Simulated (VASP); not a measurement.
# Cu₇I₈: nudged elastic band

Cu₇I₈, defect, 15 atoms in the cell. PBE, nudged elastic band; PAW potentials I, Cu (PBE set).

Path: a Cu atom hops into a neighbouring Cu vacancy; Moving images: 1.

## Input

INCAR.step1:
```
SYSTEM = Cu7I8
PREC = Normal
ENCUT = 300
EDIFF = 1E-6
ISMEAR = 0
SIGMA = 0.05
LREAL = .False.
LASPH = .True.
NELM = 100
ALGO = Normal
LWAVE = .False.
LCHARG = .False.
ISYM = 0
IBRION = 2
NSW = 100
ISIF = 2
EDIFFG = -0.02
POTIM = 0.5
KPAR = 8
```

INCAR.step3, as INCAR.step1 but for:
```
- IBRION = 2
- ISIF = 2
- EDIFFG = -0.02
- POTIM = 0.5
+ IBRION = 1
+ POTIM = 0.3
+ EDIFFG = -0.05
+ SPRING = -5
+ IMAGES = 1
```

KPOINTS:
```
k-points
0
Gamma
  3 3 3
```

00/POSCAR:
```
Cu7I8
1.0
   -4.0901961900      4.0901961900      6.5514580400
    4.0901961900     -4.0901961900      6.5514580400
    4.0901961900      4.0901961900     -6.5514580400
I Cu
8 7
Direct
    0.6211311838      0.3712496737      0.2498176323
    0.1197606826      0.8744154090      0.2452936748
    0.1213562933      0.3712518323      0.7500395826
    0.6290834426      0.8744238141      0.7546297309
    0.1255738149      0.3709101436      0.2453665119
    0.6287486600      0.8786451437      0.2499617581
    0.6287504611      0.3788665651      0.7501806013
    0.1255825740      0.8802382555      0.7547070449
    0.4999250390      0.5000746335      0.0000016483
    0.4953929964      0.9954870099      0.5000372193
    0.0045146776      0.5046090617      0.4999640768
    0.2472357799      0.2471497326      0.4943522652
    0.7528563080      0.7527641416      0.5056499328
    0.7528672263      0.2471387442      0.0000022059
    0.2472208604      0.7527758397      0.9999961149
```

01/POSCAR:
```
Cu7I8
1.0
   -4.0901961900      4.0901961900      6.5514580400
    4.0901961900     -4.0901961900      6.5514580400
    4.0901961900      4.0901961900     -6.5514580400
I Cu
8 7
Direct
    0.6290650551      0.3798309507      0.2665994090
    0.1309334357      0.8667735132      0.2666172504
    0.1310763722      0.3790986894      0.7649111429
    0.6327828925      0.8807835398      0.7683207695
    0.1357259503      0.3998865568      0.2667031101
    0.6376041014      0.8868367369      0.2667363337
    0.6338835981      0.3858744122      0.7650185510
    0.1355956984      0.8875804990      0.7684252528
    0.5068452463      0.5069665465      0.0138004222
    0.5066178204      1.0066363815      0.5179232835
    0.0111985568      0.5113604904      0.5178908257
    0.1333251262      0.1333246632      0.2666486026
    0.7598296311      0.7597106886      0.5195538163
    0.7600510941      0.2600125145      0.0154089190
    0.2554654214      0.7553238171      1.0154423113
```

02/POSCAR:
```
Cu7I8
1.0
   -4.0901961900      4.0901961900      6.5514580400
    4.0901961900     -4.0901961900      6.5514580400
    4.0901961900      4.0901961900     -6.5514580400
I Cu
8 7
Direct
    0.6379132162      0.3880210816      0.2833776775
    0.1410999667      0.8957484573      0.2879500488
    0.1410945330      0.3864496134      0.7786385973
    0.6379142108      0.8877893906      0.7831531988
    0.1468816639      0.3922423465      0.2880249015
    0.6455451982      0.8954190440      0.2835138894
    0.6375857893      0.3922360234      0.7787164779
    0.1453109274      0.8954198568      0.7832881514
    0.5138296289      0.5139177579      0.0277224327
    0.5138213773      1.0195073664      0.5333305676
    0.0194201421      0.5139094274      0.5333335227
    0.0194141705      0.0194999654      0.0389445447
    0.7667389566      0.7665986607      0.5333353509
    0.7712587117      0.2711638453      0.0332959212
    0.2621715075      0.7620771633      1.0333747176
```

POSCAR.step1:
```
Cu7I8
1.0
   -4.0901961900      4.0901961900      6.5514580400
    4.0901961900     -4.0901961900      6.5514580400
    4.0901961900      4.0901961900     -6.5514580400
I Cu
8 7
Direct
    0.6215171800      0.3715171800      0.2500000000
    0.1215171800      0.8715171800      0.2500000000
    0.1215171800      0.3715171800      0.7500000000
    0.6215171800      0.8715171800      0.7500000000
    0.1284828200      0.3784828200      0.2500000000
    0.6284828200      0.8784828200      0.2500000000
    0.6284828200      0.3784828200      0.7500000000
    0.1284828200      0.8784828200      0.7500000000
    0.5000000000      0.5000000000      0.0000000000
    0.5000000000      0.0000000000      0.5000000000
    0.0000000000      0.5000000000      0.5000000000
    0.2500000000      0.2500000000      0.5000000000
    0.7500000000      0.7500000000      0.5000000000
    0.7500000000      0.2500000000      0.0000000000
    0.2500000000      0.7500000000      0.0000000000
```

POSCAR.step2:
```
Cu7I8
1.0
   -4.0901961900      4.0901961900      6.5514580400
    4.0901961900     -4.0901961900      6.5514580400
    4.0901961900      4.0901961900     -6.5514580400
I Cu
8 7
Direct
    0.6215171800      0.3715171800      0.2500000000
    0.1215171800      0.8715171800      0.2500000000
    0.1215171800      0.3715171800      0.7500000000
    0.6215171800      0.8715171800      0.7500000000
    0.1284828200      0.3784828200      0.2500000000
    0.6284828200      0.8784828200      0.2500000000
    0.6284828200      0.3784828200      0.7500000000
    0.1284828200      0.8784828200      0.7500000000
    0.5000000000      0.5000000000      0.0000000000
    0.5000000000      0.0000000000      0.5000000000
    0.0000000000      0.5000000000      0.5000000000
    0.0000000000      0.0000000000      0.0000000000
    0.7500000000      0.7500000000      0.5000000000
    0.7500000000      0.2500000000      0.0000000000
    0.2500000000      0.7500000000      0.0000000000
```

Commands (each step's output is kept before the next begins):
```
cat potpaw_PBE.64/I/POTCAR potpaw_PBE.64/Cu/POTCAR > POTCAR
cp INCAR.step1 INCAR
cp POSCAR.step1 POSCAR
mpirun -np 8 vasp_std > vasp.out
cp POSCAR.step2 POSCAR
mpirun -np 8 vasp_std > vasp.out
# 00 and 02 hold the relaxed ends; the images between are interpolated (pair-distance (IDPP))
cp INCAR.step3 INCAR
mpirun -np 8 vasp_std > vasp.out
```

## Result

- Barrier (eV): 0.336
- Barrier of the reverse step (eV): 0.336
- Energy of the second end over the first (eV): 0.000
- Top of the path (share of its length): 0.50
- Length of the path (Å): 2.87
- Steps of the band: 12
- Ionic steps, all stages: 40
- Electronic steps, all stages: 347

Energy along the relaxed band:

| Image | Distance along the path (Å) | Energy above the first end (eV) | Slope along the path (eV/Å) | Largest force across the path (eV/Å) |
|---|---|---|---|---|
| 0 | 0.000 | 0.000 | relaxed end |  |
| 1 | 1.434 | 0.336 | -0.008 | 0.048 |
| 2 | 2.868 | 0.000 | relaxed end |  |

The cell is ICu (16 atoms) with one Cu atom missing.

The two ends have the same energy within 0.01 eV.

Limits: the run has no spin polarisation, which an open-shell defect would need; the cell holds 15 atoms, so the vacancy or interstitial meets its own images and the barrier isn't that of a lone defect; the middle image stays on the straight, symmetric line between the sites; a way around it wasn't tried; a single image in the middle can't show two humps with a dip between them, and says nothing of the springs.

VASP 6.6.1 took 651 s on 8 cores (AMD EPYC 9R14 (Zen 4)), a shared host.
